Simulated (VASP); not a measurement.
# LuTlTeS with LDA: from relaxation to properties

Aim: relax LuTlTeS, then compute properties on the relaxed cell. The steps: first try, rough relaxation of the start cell, relaxing cell and atoms (LDA), density, ELF and potential (LDA), band structure (LDA), density of states (LDA), band structure (LDA + SOC), band structure (TB-mBJ) and total and projected DOS (LDA), changed input. The cell is invented: it takes the structure of a Materials Project entry for LuTlS2 (space group 166 there), with some of its atoms replaced by other elements, volume scaled by an estimate. It may not be a known or stable phase.

Method: LDA, 4f electrons in the core; plane waves and PAW (Tl_d, Lu_3, Te, S), in the first sound run; inputs show where later runs differ, in VASP 6.6.1.

## Step 1: Starting point

Before any relaxation, the start is as follows. It takes space group R3m (No. 160, trigonal). The conventional cell has a = 4.055 Å, b = 4.055 Å, c = 23.279 Å, α = 90.00°, β = 90.00°, γ = 120.00°. Nearest to Tl lie 3 Te at 3.34 Å and 3 S at 3.34 Å. Lu has 3 S at 2.78 Å and 3 Te at 2.78 Å nearest. Nearest to Te lie 3 Lu at 2.78 Å and 3 Tl at 3.34 Å. Nearest to S lie 3 Lu at 2.78 Å. It derives from LuTlS2. it takes the structure of a Materials Project entry for LuTlS2 (space group 166 there), with some of its atoms replaced by other elements, volume scaled by an estimate. Farther neighbours and most contacts between anions are not listed.

## Step 2: First try

This run is made with a changed input; what comes of it follows.

INCAR

```
SYSTEM = LuTlTeS
PREC = Low
ENCUT = 220
EDIFF = 1E-06
NELM = 83
ISMEAR = -1
SIGMA = 0.05
LREAL = .FALSE.
ALGO = Normal
GGA = CA
NBANDS = 23
LORBIT = 11
LWAVE = .FALSE.
LCHARG = .FALSE.
KPAR = 2
IBRION = 2
NSW = 30
ISIF = 3
EDIFFG = -0.01
```

POSCAR

```
LuTlTeS
1.0
    2.0274340000      1.1705400000      7.7598020000
   -2.0274340000      1.1705400000      7.7598020000
    0.0000000000     -2.3410790000      7.7598020000
Tl Lu Te S
1 1 1 1
Direct
    0.5000000000      0.5000000000      0.5000000000
    0.0000000000      0.0000000000      0.0000000000
    0.7311341600      0.7311341600      0.7311341600
    0.2688658400      0.2688658400      0.2688658400
```

KPOINTS

```
Automatic mesh
0
Gamma
7 7 7
0 0 0
```

The projector-augmented-wave data sets are Tl_d, Lu_3, Te and S (PBE family, release 64).

Launch:

```console
> mpirun -np 2 vasp_std
```

Output:

```text
[banner, memory and clock lines left out]
running    2 mpi-ranks, on    1 nodes
 distrk:  each k-point on    1 cores,    2 groups
 distr:  one band on    1 cores,    1 groups

 POSCAR found type information on POSCAR TlLuTeS
 POSCAR found :  4 types and       4 ions
|                                                                             |
|               ----> ADVICE to this user running VASP <----                  |
|                                                                             |
|     You enforced a specific xc type in the INCAR file but a different       |
|     [... a line on the potential file left out ...]
|     I HOPE YOU KNOW WHAT YOU ARE DOING!                                     |
|                                                                             |

 LDA part: xc-table for (Slater(with rela. corr.)+CA(PZ))
 , standard interpolation
 POSCAR, INCAR and KPOINTS ok, starting setup
 FFT: planning ... GRIDC
 FFT: planning ... GRID_SOFT
 FFT: planning ... GRID
 WAVECAR not read
 entering main loop
       N       E                     dE             d eps       ncg     rms          rms(c)
DAV:   1     0.112573810870E+03    0.11257E+03   -0.10226E+04  3234   0.898E+02
DAV:   2    -0.153106990280E+02   -0.12788E+03   -0.12230E+03  3465   0.338E+02
DAV:   3    -0.215886965088E+02   -0.62780E+01   -0.62501E+01  3226   0.570E+01
DAV:   4    -0.216766608878E+02   -0.87964E-01   -0.87876E-01  2546   0.545E+00
DAV:   5    -0.216814928731E+02   -0.48320E-02   -0.48309E-02  3196   0.136E+00    0.264E+01
DAV:   6    -0.208644493866E+02    0.81704E+00   -0.16822E+00  3571   0.863E+00    0.163E+01
DAV:   7    -0.208296251417E+02    0.34824E-01   -0.10074E+00  3270   0.686E+00    0.143E+00
DAV:   8    -0.207980942967E+02    0.31531E-01   -0.24925E-01  2936   0.342E+00    0.886E-01
DAV:   9    -0.207995910911E+02   -0.14968E-02   -0.27932E-02  2280   0.882E-01    0.442E-01
DAV:  10    -0.207994215935E+02    0.16950E-03   -0.27052E-03  3391   0.316E-01    0.257E-01
DAV:  11    -0.207994289249E+02   -0.73313E-05   -0.79487E-04  2876   0.209E-01    0.784E-02
DAV:  12    -0.207994290553E+02   -0.13039E-06   -0.92344E-05  2563   0.610E-02    0.528E-02
DAV:  13    -0.207994273242E+02    0.17311E-05   -0.25113E-05  3453   0.300E-02    0.285E-02
DAV:  14    -0.207994276295E+02   -0.30525E-06   -0.49250E-06  2818   0.163E-02
   1 F= -.20799428E+02 E0= -.20799424E+02  d E =-.207994E+02
 curvature:   0.00 expect dE= 0.000E+00 dE for cont linesearch  0.000E+00
 trial: gam= 0.00000 g(F)=  0.717E+00 g(S)=  0.282E-01 ort = 0.000E+00 (trialstep = 0.100E+01)
 search vector abs. value=  0.745E+00
 bond charge predicted
       N       E                     dE             d eps       ncg     rms          rms(c)
DAV:   1    -0.211234990259E+02   -0.32407E+00   -0.66194E+01  2948   0.201E+02    0.438E+00
DAV:   2    -0.213290130491E+02   -0.20551E+00   -0.47768E+00  3321   0.139E+01    0.144E+00
DAV:   3    -0.213038232121E+02    0.25190E-01   -0.13225E-01  3647   0.415E+00    0.890E-01
DAV:   4    -0.212975780467E+02    0.62452E-02   -0.15722E-02  3345   0.172E+00    0.350E-01
DAV:   5    -0.212971628010E+02    0.41525E-03   -0.12595E-03  3256   0.343E-01    0.178E-01
DAV:   6    -0.212971200024E+02    0.42799E-04   -0.27630E-04  3308   0.129E-01    0.806E-02
DAV:   7    -0.212971216289E+02   -0.16265E-05   -0.60488E-05  3214   0.782E-02    0.177E-02
DAV:   8    -0.212971210927E+02    0.53625E-06   -0.40351E-06  2664   0.134E-02
   2 F= -.21297121E+02 E0= -.21297114E+02  d E =-.497693E+00
[... from here on, the cycles between the ionic steps are left out ...]
   3 F= -.21359001E+02 E0= -.21358987E+02  d E =-.559574E+00
   4 F= -.21358957E+02 E0= -.21358944E+02  d E =-.559530E+00
   5 F= -.21366899E+02 E0= -.21366885E+02  d E =-.794168E-02
   6 F= -.21373617E+02 E0= -.21373601E+02  d E =-.146594E-01
   7 F= -.21373716E+02 E0= -.21373700E+02  d E =-.147590E-01
   8 F= -.21375817E+02 E0= -.21375797E+02  d E =-.210096E-02
   9 F= -.21376649E+02 E0= -.21376624E+02  d E =-.293271E-02
  10 F= -.21377369E+02 E0= -.21377346E+02  d E =-.719612E-03
  11 F= -.21377413E+02 E0= -.21377390E+02  d E =-.763462E-03
  12 F= -.21377558E+02 E0= -.21377535E+02  d E =-.145270E-03
 trial-energy change:   -0.000145  1 .order   -0.000162   -0.000244   -0.000080
 step:   1.4286(harm=  1.4286)  dis= 0.00514  next Energy=   -21.377594 (dE=-0.182E-03)
 bond charge predicted
       N       E                     dE             d eps       ncg     rms          rms(c)
DAV:   1    -0.213774920509E+02    0.65791E-04   -0.23684E-02  2346   0.165E+00    0.465E-02
DAV:   2    -0.213775811195E+02   -0.89069E-04   -0.11938E-03  3164   0.245E-01    0.212E-02
DAV:   3    -0.213775796725E+02    0.14470E-05   -0.26969E-05  2938   0.426E-02    0.109E-02
DAV:   4    -0.213775783118E+02    0.13607E-05   -0.91639E-07  1525   0.192E-02    0.549E-03
DAV:   5    -0.213775780074E+02    0.30448E-06   -0.10855E-06  1337   0.136E-02
  13 F= -.21377578E+02 E0= -.21377555E+02  d E =-.165461E-03
 curvature:  -1.23 expect dE=-0.161E-04 dE for cont linesearch -0.368E-07
 trial: gam=-0.01686 g(F)=  0.810E-05 g(S)=  0.494E-05 ort = 0.362E-05 (trialstep = 0.105E+01)
 search vector abs. value=  0.130E-04
 reached required accuracy - stopping structural energy minimisation
```

The job ended after 97 s (2 MPI ranks of AMD EPYC 9R45, shared host; peak memory 0.27 GiB).

The logs omit lines about the potential files and the build; timing stands in the text.

From OUTCAR (step 2):

```text
ion  position               nearest neighbor table
   1  0.500  0.500  0.500-   4 3.34   3 3.34   4 3.34   4 3.34   3 3.34   3 3.34
   2  0.000  0.000  0.000-   3 2.78   3 2.78   4 2.78   4 2.78   3 2.78   4 2.78
   3  0.731  0.731  0.731-   2 2.78   2 2.78   2 2.78   1 3.34   1 3.34   1 3.34
   4  0.269  0.269  0.269-   2 2.78   2 2.78   2 2.78   1 3.34   1 3.34   1 3.34

  LATTYP: Found a trigonal (rhomboedric) cell.
 ALAT       =     8.1052562942
 COS(alpha) =     0.8748617712

 Subroutine GETGRP returns: Found  6 space group operations
 (whereof  6 operations were pure point group operations)

The static configuration has the point symmetry C_3v.

 Found     44 irreducible k-points:

   k-points           NKPTS =     44   k-points in BZ     NKDIM =     44   number of bands    NBANDS=     23

   dimension x,y,z NGX =    30 NGY =   30 NGZ =   30
   dimension x,y,z NGXF=    40 NGYF=   40 NGZF=   40

   ENCUT  =  220.0 eV  16.17 Ry    4.02 a.u.   9.80  9.80  9.80*2*pi/ulx,y,z

   NELECT =      34.0000    total number of electrons

 k-points in reciprocal lattice and weights: Automatic mesh
   0.00000000  0.00000000  0.00000000       0.003
   0.14285714  0.00000000  0.00000000       0.017
   0.28571429 -0.00000000  0.00000000       0.017
   0.42857143  0.00000000  0.00000000       0.017
   0.14285714  0.14285714  0.00000000       0.017
   0.28571429  0.14285714  0.00000000       0.035
   0.42857143  0.14285714  0.00000000       0.035
  -0.42857143  0.14285714 -0.00000000       0.035
  -0.28571429  0.14285714 -0.00000000       0.035
[...]
0.42857143  0.42857143  0.42857143       0.006
  -0.42857143  0.42857143  0.42857143       0.017

 average (electrostatic) potential at core
       1 -83.7640       2 -29.7022       3 -87.9910       4 -86.0417

 E-fermi :   5.8226

 k-point     1 :       0.0000    0.0000    0.0000
  band No.  band energies     occupation
    ...
     13       2.2424      2.00000
     14       2.6735      2.00000
     15       3.2607      2.00000
     16       5.0810      2.00000
     17       5.0810      2.00000
     18       7.5112      0.00000
     19       7.5112      0.00000
     20       7.8250      0.00000
     21       8.7860      0.00000
     22      10.3238      0.00000
    ...

 k-point     2 :       0.1429    0.0000    0.0000
  band No.  band energies     occupation
    ...
     13       2.2630      2.00000
     14       2.4605      2.00000
     15       3.7736      2.00000
     16       4.3689      2.00000
     17       4.7351      2.00000
     18       7.2382      0.00000
     19       7.7651      0.00000
     20       7.9624      0.00000
     21       8.8444      0.00000
     22       9.2724      0.00000
    ...

 k-point     3 :       0.2857   -0.0000    0.0000
  band No.  band energies     occupation
    ...
     13       1.6473      2.00000
     14       2.2628      2.00000
     15       3.1550      2.00000
     16       4.0900      2.00000
     17       4.2642      2.00000
     18       6.7421      0.00000
     19       7.6240      0.00000
     20       8.3849      0.00000
     21       8.5670      0.00000
     22       9.2409      0.00000
    ...

  Total       -0.0124848     -0.0124848      0.0098944      0.0000000      0.0000000      0.0000000
  in kB       -0.1917001     -0.1917001      0.1519261      0.0000000      0.0000000      0.0000000
  external PRESSURE =      -0.0771580 kB  Pullay stress =       0.0000000 kB

  energy-cutoff  :      220.00
  volume of cell :      104.34
      direct lattice vectors                 reciprocal lattice vectors
     1.994201229  1.151353033  7.574271769     0.250726954  0.144757262  0.044008625
    -1.994201229  1.151353033  7.574271769    -0.250726954  0.144757262  0.044008625
     0.000000000 -2.302705105  7.574271772     0.000000000 -0.289514525  0.044008643

 POSITION                                       TOTAL-FORCE (eV/Angst)
 -----------------------------------------------------------------------------------
      0.00000      0.00000     11.45615        -0.000000     -0.000000     -0.000615
      0.00000      0.00000     22.50443         0.000000      0.000000      0.008645
      0.00000      0.00000     16.77951        -0.000000     -0.000000     -0.009519
      0.00000      0.00000      6.06694         0.000000      0.000000      0.001489
 -----------------------------------------------------------------------------------
    total drift:                               -0.000000     -0.000003     -0.005727

  FREE ENERGIE OF THE ION-ELECTRON SYSTEM (eV)
  ---------------------------------------------------
  free  energy   TOTEN  =       -21.3775780074 eV

  energy  without entropy=      -21.3775316315  energy(sigma->0) =      -21.37755482

 reached required accuracy - stopping structural energy minimisation

 total charge
# of ion       s       p       d       tot
------------------------------------------
    1        1.278   0.245   9.662  11.185
    2        0.372   6.627   1.068   8.068
    3        1.363   2.134   0.025   3.521
    4        1.329   2.460   0.000   3.788
--------------------------------------------------
tot          4.342  11.466  10.755  26.562

[... 3 further parts left out ...]
```

The run converged, but on settings that are not sound, so its numbers are not to be trusted.

The fault in the input: cell relaxed at a low cutoff (ENCUT = 220 and PREC = "Low"). Relax cells at about 1.3 times the default cutoff with PREC = Accurate.

[end of part 1 of 6]

[Lines on the potential files, build, host, timing and source positions are cut from VASP's logs without a mark.]

[Logs are printed without paths, hosts, clocks, repeated set-up lines and the standing remarks that a program may print on its own settings, such as how far it seeks lower states.]

[Hosts, paths, dates, database ids (printed as entryN), source tags and the programs' standing remarks are cut or masked in the printed files.]

[A measured line is paired with the nearest computed mode of its activity, which favours agreement.]

[In band tables of VASP the shares of atoms and orbitals are scaled to a sum of 1 inside the atoms' spheres.]
